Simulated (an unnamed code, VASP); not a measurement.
## Y2CO2 in two plane-wave programs

Aim: how closely do two programs agree when they are given the same cell, functional and k mesh? The cell is taken from a series of runs on this material, whose earlier steps may have relaxed, scaled, displaced or heated it; both programs get it as it stands.

Method: plane waves, with VASP 6.6.1 beside it; PBEsol, in the unnamed code.

**1. Set-up**

The cell holds 5 atoms: 1 C, 2 Y and 2 O. Cell: a = 3.600 Å, b = 3.600 Å, c = 20.000 Å, α = 90.0°, β = 90.0°, γ = 120.0°. Vacuum lies along c.

Structure file:

```xyz
5
Lattice="3.6000 0.0000 0.0000 -1.8000 3.1177 0.0000 0.0000 0.0000 20.0000" Properties=species:S:1:pos:R:3
C     0.0000    0.0000   10.0000
Y     0.0000    2.0785   11.2000
Y     1.8000    1.0392    8.8000
O     1.8000    1.0392   12.2000
O     0.0000    2.0785    7.8000
```

**2. VASP: single point, PBEsol**

A single point takes one fixed geometry, so differences don't come from the geometry; what else differs is listed under the comparison.

Lines of VASP's logs that name or quote its potential files are left out.

INCAR reads:

```
  PREC = Accurate
  ENCUT = 520
  EDIFF = 1E-6
  ISMEAR = 0
  SIGMA = 0.1
  LREAL = F
  LASPH = T
  NELM = 60
  ALGO = Normal
  ISIF = 2
  LWAVE = F
  LCHARG = F
  LDIPOL = T
  IDIPOL = 3
  DIPOL = 0.5 0.5 0.500
  GGA = PS
  NBANDS = 27
```

POSCAR reads:

```
Y2CO2
1.0
    3.6000000000      0.0000000000      0.0000000000
   -1.8000000000      3.1176900000      0.0000000000
    0.0000000000      0.0000000000     20.0000000000
C Y O
1 2 2
Direct
    0.0000000000      0.0000000000      0.5000000000
    0.3333330000      0.6666670000      0.5600000000
    0.6666670000      0.3333330000      0.4400000000
    0.6666670000      0.3333330000      0.6100000000
    0.3333330000      0.6666670000      0.3900000000
```

KPOINTS reads:

```
regular mesh
0
Gamma
  6 6 1
```

PAW data sets: C, Y_sv and O (PBE family, release 64).

The run is started by

```
mpirun -np 1 vasp_std > vasp.out
```

Numbers of over 12 decimals in the logs are rounded to 6 here.

The log of the run:

```text
[banner, memory and clock lines left out]
POSCAR found type information on POSCAR C Y O
 POSCAR found :  3 types and       5 ions
|                                                                             |
|                                                                             |
|     You enforced a specific xc type in the INCAR file but a different       |
|     [... a line on the potential file left out ...]
|     I HOPE YOU KNOW WHAT YOU ARE DOING!                                     |
|                                                                             |

 LDA part: xc-table for (Slater+PW92), standard interpolation
 POSCAR, INCAR and KPOINTS ok, starting setup
 FFT: planning ... GRIDC
 FFT: planning ... GRID_SOFT
 FFT: planning ... GRID
 WAVECAR not read
 entering main loop
N       E                     dE             d eps       ncg     rms          rms(c)
DAV:   1     0.284488474925E+03    0.28449E+03   -0.18467E+04   434   0.120E+03
DAV:   2    -0.893533790913E+01   -0.29342E+03   -0.28543E+03   493   0.307E+02
DAV:   3    -0.434366266386E+02   -0.34501E+02   -0.33979E+02   529   0.886E+01
DAV:   4    -0.456247908871E+02   -0.21882E+01   -0.21786E+01   660   0.212E+01
DAV:   5    -0.456745364789E+02   -0.49746E-01   -0.49737E-01   540   0.291E+00    0.546E+01
DAV:   6    -0.410663144454E+02    0.46082E+01   -0.27056E+01   459   0.276E+01    0.490E+01
DAV:   7    -0.419204048092E+02   -0.85409E+00   -0.13124E+01   483   0.204E+01    0.203E+01
DAV:   8    -0.411841330057E+02    0.73627E+00   -0.15916E+01   461   0.184E+01    0.978E+00
DAV:   9    -0.403464513794E+02    0.83768E+00   -0.29957E+00   454   0.912E+00    0.167E+00
DAV:  10    -0.403702215998E+02   -0.23770E-01   -0.25196E-01   478   0.260E+00    0.160E+00
DAV:  11    -0.403686715819E+02    0.15500E-02   -0.16772E-02   596   0.585E-01    0.147E+00
DAV:  12    -0.403810689516E+02   -0.12397E-01   -0.91937E-02   508   0.164E+00    0.141E+00
DAV:  13    -0.403658840850E+02    0.15185E-01   -0.21705E-02   502   0.814E-01    0.752E-01
DAV:  14    -0.403617902400E+02    0.40938E-02   -0.70389E-03   516   0.396E-01    0.396E-01
[...]
DAV:  20    -0.403628523125E+02   -0.51158E-04   -0.28847E-05   601   0.232E-02    0.184E-02
DAV:  21    -0.403629338723E+02   -0.81560E-04   -0.12002E-05   435   0.176E-02    0.481E-03
DAV:  22    -0.403629734098E+02   -0.39537E-04   -0.63743E-06   451   0.123E-02    0.136E-02
DAV:  23    -0.403630237837E+02   -0.50374E-04   -0.77204E-06   421   0.117E-02    0.701E-03
DAV:  24    -0.403630327045E+02   -0.89209E-05   -0.54452E-07   404   0.368E-03    0.450E-03
DAV:  25    -0.403630418740E+02   -0.91695E-05   -0.25981E-06   432   0.761E-03    0.353E-03
DAV:  26    -0.403630431867E+02   -0.13127E-05   -0.33769E-07   385   0.305E-03    0.109E-03
DAV:  27    -0.403630439348E+02   -0.74811E-06   -0.12241E-07   355   0.176E-03
   1 F= -.40363044E+02 E0= -.40349504E+02  d E =-.270796E-01
```

Parts of OUTCAR (step 2):

```text
 ion  position               nearest neighbor table
   1  0.000  0.000  0.500-   2 2.40   3 2.40   2 2.40   3 2.40   3 2.40   2 2.40
   2  0.333  0.667  0.560-   4 2.31   4 2.31   4 2.31   1 2.40   1 2.40   1 2.40   3 3.17   3 3.17
                             3 3.17
   3  0.667  0.333  0.440-   5 2.31   5 2.31   5 2.31   1 2.40   1 2.40   1 2.40   2 3.17   2 3.17
                             2 3.17
   4  0.667  0.333  0.610-   2 2.31   2 2.31   2 2.31
   5  0.333  0.667  0.390-   3 2.31   3 2.31   3 2.31

----------------------------------------------------------------------------------------

  volume of cell :     224.4737

  direct lattice vectors                    reciprocal lattice vectors
     3.600000000  0.000000000  0.000000000     0.277777778  0.160375150  0.000000000
    -1.800000000  3.117690000  0.000000000     0.000000000  0.320750299  0.000000000
     0.000000000  0.000000000 20.000000000     0.000000000  0.000000000  0.050000000

 Following reciprocal coordinates:
            Coordinates               Weight
  0.000000  0.000000  0.000000      1.000000
  0.166667 -0.000000  0.000000      6.000000
  0.333333  0.000000  0.000000      6.000000
  0.500000  0.000000  0.000000      3.000000
  0.166667  0.166667  0.000000      6.000000
  0.333333  0.166667  0.000000     12.000000
  0.333333  0.333333  0.000000      2.000000
   k-points           NKPTS =      7   k-points in BZ     NKDIM =      7   number of bands    NBANDS=     27
   number of dos      NEDOS =    301   number of ions     NIONS =      5
   total plane-waves  NPLWV = 117600
   dimension x,y,z NGX =    28 NGY =   28 NGZ =  150
   dimension x,y,z NGXF=    56 NGYF=   56 NGZF=  300
   ions per type =               1   2   2
   NGX,Y,Z   is equivalent  to a cutoff of  12.93, 12.93, 12.47 a.u.
   NGXF,Y,Z  is equivalent  to a cutoff of  25.86, 25.86, 24.94 a.u.
[...]
free energy    TOTEN  =       -40.36304393 eV

  energy without entropy =      -40.33596432  energy(sigma->0) =      -40.34950413

 E-fermi :  -3.9470

 val. band max:       -4.1789691919   @ k =   0.3333   0.0000   0.0000
 cond. band min:      -3.9334853393   @ k =   0.1667  -0.0000   0.0000
 fundamental gap:      0.2454838526
 Fermi energy:        -3.9470444836

 k-point     1 :       0.0000    0.0000    0.0000
  band No.  band energies     occupation
      1     -44.0566      2.00000
      2     -43.8936      2.00000
      3     -24.8018      2.00000
      4     -24.0398      2.00000
      5     -23.9521      2.00000
      6     -23.9521      2.00000
      7     -23.7971      2.00000
      8     -23.7971      2.00000
      9     -19.8340      2.00000
     10     -19.6255      2.00000
     11     -12.2935      2.00000
     12      -7.0864      2.00000
     13      -6.7084      2.00000
     14      -6.7084      2.00000
     15      -5.8966      2.00000
     16      -5.8966      2.00000
     17      -5.5040      2.00000
     18      -3.8912      0.42995
     19      -3.5999      0.00000
     20      -3.5999      0.00000
     21      -0.3270      0.00000
     22      -0.3270      0.00000
     23       0.7997      0.00000
     24       1.9134      0.00000
     25       2.0510      0.00000
     26       2.9167      0.00000
     27       3.1574      0.00000

 k-point     2 :       0.1667   -0.0000    0.0000
  band No.  band energies     occupation
      1     -44.0324      2.00000
      2     -43.8884      2.00000
      3     -24.7175      2.00000
      4     -24.3777      2.00000
      5     -24.0651      2.00000
      6     -24.0203      2.00000
      7     -23.8248      2.00000
      8     -23.8020      2.00000
      9     -19.6495      2.00000
     10     -19.5504      2.00000
     11     -12.3074      2.00000
     12      -6.8833      2.00000
     13      -6.4643      2.00000
     14      -6.4532      2.00000
     15      -6.0697      2.00000
     16      -5.7962      2.00000
     17      -5.3786      2.00000
     18      -4.3004      2.00000
     19      -3.9335      0.84793
     20      -3.6315      0.00001
     21      -0.4133      0.00000
     22       0.2948      0.00000
     23       0.8918      0.00000
     24       2.0470      0.00000
     25       2.2202      0.00000
     26       2.9585      0.00000
     27       3.2632      0.00000

 k-point     3 :       0.3333    0.0000    0.0000
  band No.  band energies     occupation
      1     -43.9780      2.00000
      2     -43.8838      2.00000
      3     -24.8465      2.00000
      4     -24.6367      2.00000
      5     -24.3276      2.00000
      6     -24.1357      2.00000
      7     -23.8318      2.00000
      8     -23.8304      2.00000
      9     -19.4665      2.00000
     10     -19.4145      2.00000
     11     -12.1478      2.00000
     12      -6.8946      2.00000
     13      -6.2034      2.00000
     14      -5.9971      2.00000
     15      -5.8762      2.00000
     16      -5.6519      2.00000
     17      -5.6386      2.00000
     18      -4.2335      1.99995
     19      -4.1790      1.99896
     20      -3.8070      0.04769
     21      -0.8901      0.00000
     22       1.4628      0.00000
     23       1.4693      0.00000
     24       2.5267      0.00000
     25       2.8910      0.00000
     26       3.3065      0.00000
     27       3.8183      0.00000

------------------------ aborting loop because EDIFF is reached ----------------------------------------

 vacuum level on the upper side and lower side of the slab       (xc-potential included)        -0.139        -0.139

  FORCE on cell =-STRESS in cart. coord.  units (eV):
  Direction    XX          YY          ZZ          XY          YZ          ZX
  --------------------------------------------------------------------------------------
  augment    39.65586    39.65583    38.50589     0.00001    -0.00001     0.00001
  -------------------------------------------------------------------------------------
  Total        1.2911438      1.2911426      4.3721256      0.0000000      0.0000000      0.0000000
  in kB        9.2155186      9.2155100     31.2059774      0.0000000      0.0000000      0.0000000
  external PRESSURE =      16.5456686 kB  Pullay stress =       0.0000000 kB

 VOLUME and BASIS-vectors are now :
 -----------------------------------------------------------------------------
  energy-cutoff  :      520.00
  volume of cell :      224.47
      direct lattice vectors                 reciprocal lattice vectors
     3.600000000  0.000000000  0.000000000     0.277777778  0.160375150  0.000000000
    -1.800000000  3.117690000  0.000000000     0.000000000  0.320750299  0.000000000
     0.000000000  0.000000000 20.000000000     0.000000000  0.000000000  0.050000000

 POSITION                                       TOTAL-FORCE (eV/Angst)
 -----------------------------------------------------------------------------------
      0.00000      0.00000     10.00000        -0.000000      0.000000      0.000000
     -0.00000      2.07846     11.20000        -0.000000     -0.000000      5.382911
      1.80000      1.03923      8.80000         0.000000      0.000000     -5.382911
      1.80000      1.03923     12.20000         0.000000     -0.000000     -1.930447
     -0.00000      2.07846      7.80000        -0.000000      0.000000      1.930447
 -----------------------------------------------------------------------------------
    total drift:                                0.000000      0.000000      0.000000

  FREE ENERGIE OF THE ION-ELECTRON SYSTEM (eV)
  ---------------------------------------------------
  free  energy   TOTEN  =       -40.3630439348 eV

  energy  without entropy=      -40.3359643165  energy(sigma->0) =      -40.34950413

 vacuum level on the upper side and lower side of the slab         2.904         2.904

[... 4 further parts left out ...]
```

The run ends at a pressure of 1.65 GPa, with forces up to 5.4 eV/Å.

[end of part 1 of 2]

[Lines on the potential files, build, host, timing and source positions are cut from VASP's logs without a mark.]

[Logs are printed without paths, hosts, clocks, repeated set-up lines and the standing remarks that a program may print on its own settings, such as how far it seeks lower states.]

[Hosts, paths, dates, database ids (printed as entryN), source tags and the programs' standing remarks are cut or masked in the printed files.]

[VASP runs that did not converge can be left out without a line of their own.]
